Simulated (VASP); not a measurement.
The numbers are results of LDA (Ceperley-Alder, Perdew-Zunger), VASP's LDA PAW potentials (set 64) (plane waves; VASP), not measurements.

Input for VASP

### KPOINTS
```
Automatic
0
gamma
14 14 11
```

**INCAR**
```
LREAL=.FALSE.
LMAXMIX=4
ISMEAR=-5   ! tetrahedra, Bloechl
PREC=Accurate
NELM=100
ISIF=2   ! forces and stress, cell fixed
EDIFF=1E-7
LWAVE=.FALSE.
LEFG=.TRUE.
LORBIT=11   ! lm-projected
NEDOS=601   ! DOS grid
ENCUT=520   ! plane-wave cut-off (eV)
ALGO=Normal
LCHARG=.TRUE.
SYSTEM=FeB
LASPH=.TRUE.   ! aspherical one-centre terms
```

**POSCAR**
```
FeB
1.0
  1.3060370363  -3.6256573226   0.0000000000
  1.3060370363   3.6256573226   0.0000000000
  0.0000000000   0.0000000000   3.1269225191
Fe B
2 2
Cart
  1.3060370363  -2.6119043395   2.3451918893
  1.3060370363   2.6119043395   0.7817306298
  1.3060370363  -0.5504204931   2.3451918893
  1.3060370363   0.5504204931   0.7817306298
```

POTCAR, in this order: Fe B (LDA.64 set). Program: vasp_std.

The run wrote:

File OSZICAR:
```
       N       E                     dE             d eps       ncg     rms          rms(c)
DAV:   1     0.126385576607E+03    0.12639E+03   -0.10204E+04 10276   0.185E+03
DAV:   2    -0.319370142655E+02   -0.15832E+03   -0.15440E+03 10267   0.354E+02
DAV:   3    -0.422096118361E+02   -0.10273E+02   -0.10120E+02 14445   0.104E+02
DAV:   4    -0.425944105075E+02   -0.38480E+00   -0.38344E+00 13483   0.172E+01
DAV:   5    -0.426022359068E+02   -0.78254E-02   -0.78254E-02 14621   0.203E+00    0.319E+01
DAV:   6    -0.414480411627E+02    0.11542E+01   -0.12360E+02 15417   0.194E+02    0.197E+01
DAV:   7    -0.355975164764E+02    0.58505E+01   -0.43303E+01 14219   0.121E+02    0.527E+00
DAV:   8    -0.354771657056E+02    0.12035E+00   -0.13350E+00 14364   0.144E+01    0.191E+00
DAV:   9    -0.354399583545E+02    0.37207E-01   -0.10285E-01 16294   0.478E+00    0.566E-01
DAV:  10    -0.354361055004E+02    0.38529E-02   -0.40067E-03 11130   0.810E-01    0.131E-01
DAV:  11    -0.354360382903E+02    0.67210E-04   -0.16503E-04 13010   0.183E-01    0.494E-02
DAV:  12    -0.354360145806E+02    0.23710E-04   -0.72870E-05 12626   0.655E-02    0.896E-03
DAV:  13    -0.354360152495E+02   -0.66889E-06   -0.97134E-06 16216   0.459E-02    0.388E-03
DAV:  14    -0.354360149841E+02    0.26533E-06   -0.67230E-07 14694   0.138E-02    0.818E-04
DAV:  15    -0.354360149394E+02    0.44795E-07   -0.30931E-08  6054   0.181E-03
   1 F= -.35436015E+02 E0= -.35436015E+02  d E =0.000000E+00
```

**OUTCAR**
```
------------------------ aborting loop because EDIFF is reached ----------------------------------------
  FORCE on cell =-STRESS in cart. coord.  units (eV):
  Direction    XX          YY          ZZ          XY          YZ          ZX
  --------------------------------------------------------------------------------------
  Total        0.0994784     -0.0329434      0.0717967      0.0000000      0.0000000      0.0000000
  in kB        5.3820799     -1.7823346      3.8844152      0.0000000      0.0000000      0.0000000
  external PRESSURE =       2.4947202 kB  Pullay stress =       0.0000000 kB
  volume of cell :       29.61
      direct lattice vectors                 reciprocal lattice vectors
     1.306037036 -3.625657323  0.000000000     0.382837535 -0.137906028  0.000000000
     1.306037036  3.625657323  0.000000000     0.382837535  0.137906028  0.000000000
     0.000000000  0.000000000  3.126922519     0.000000000  0.000000000  0.319803255
  FREE ENERGIE OF THE ION-ELECTRON SYSTEM (eV)
  ---------------------------------------------------
  free  energy   TOTEN  =       -35.4360149394 eV

  energy  without entropy=      -35.4360149394  energy(sigma->0) =      -35.43601494

 total charge

# of ion       s       p       d       tot
------------------------------------------
    1        0.496   0.797   6.659   7.951
    2        0.496   0.797   6.659   7.951
    3        0.692   1.250   0.000   1.942
    4        0.692   1.250   0.000   1.942
--------------------------------------------------
tot          2.376   4.094  13.317  19.787

 Electric field gradients after diagonalization (V/A^2)
 (convention: |V_zz| > |V_xx| > |V_yy|)
----------------------------------------------------------------------
 ion       V_xx      V_yy      V_zz     asymmetry (V_yy - V_xx)/ V_zz
----------------------------------------------------------------------
   1      37.307     4.040   -41.347       0.805
   2      37.307     4.040   -41.347       0.805
   3       2.305     1.621    -3.927       0.174
   4       2.305     1.621    -3.927       0.174
```
(Selected blocks of OUTCAR.)

For a metal the tetrahedron method with Blöchl corrections gives inexact stress and forces.

The structure comes from a computed database's FeB entry (Cmcm); how it stands against other phases isn't given here. It was relaxed first, which changed the volume by -8 %. The run is not spin-polarised, so no magnetic state was tried.
